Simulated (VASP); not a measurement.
```yaml
crystal:
  lattice:
    - [3.06139, 0.00000, 0.00000]
    - [0.00000, 3.06139, 0.00000]
    - [0.00000, 0.00000, 3.77477]
  atoms:
    - { symbol: Hg, position: [0.00000, 0.00000, 0.00000] }
    - { symbol: Pd, position: [0.50000, 0.50000, 0.50000] }
```

The base run (VASP): PBE GGA, plane waves, VASP's PBE PAW potentials (set 64). Numerical set-up: 400 eV cut-off, 11×11×9 Γ-centred mesh, first-order Methfessel-Paxton smearing of 0.10 eV, potentials Hg Pd.

One setting is varied; ΔE counts from the most expensive setting. The base run took about 30 core-seconds. The timings are rough (shared machines, no repeats); factors under 2 mean little.

The pressure holds a basis-set (Pulay) error that is huge at 175 eV and all but gone from 625 eV on, but doesn't shrink evenly in between: 300 eV lies closer to the converged value than 325 eV.

```tsv
setting	cost over the base run	electronic steps	ΔE (meV/atom)	pressure (GPa)
ENCUT = 175	about 1/3	12	358.5	-115.91
ENCUT = 300	within a factor of 2	12	-1.5	2.37
ENCUT = 325	within a factor of 2	12	-0.1	2.00
ENCUT = 350	within a factor of 2	12	0.8	2.07
base run	reference	12	0.2	2.71
ENCUT = 625	within a factor of 2	12	0.0	2.95
ENCUT = 700	about 2 times	12	0.0	2.98
ENCUT = 775	about 2 times	12	0.0	2.97
```

Left out are runs that failed, have no time on record or changed the cell.

The structure comes from a computed database's HgPd entry (P4/mmm); how it stands against other phases isn't given here. The cell was not relaxed at this level.
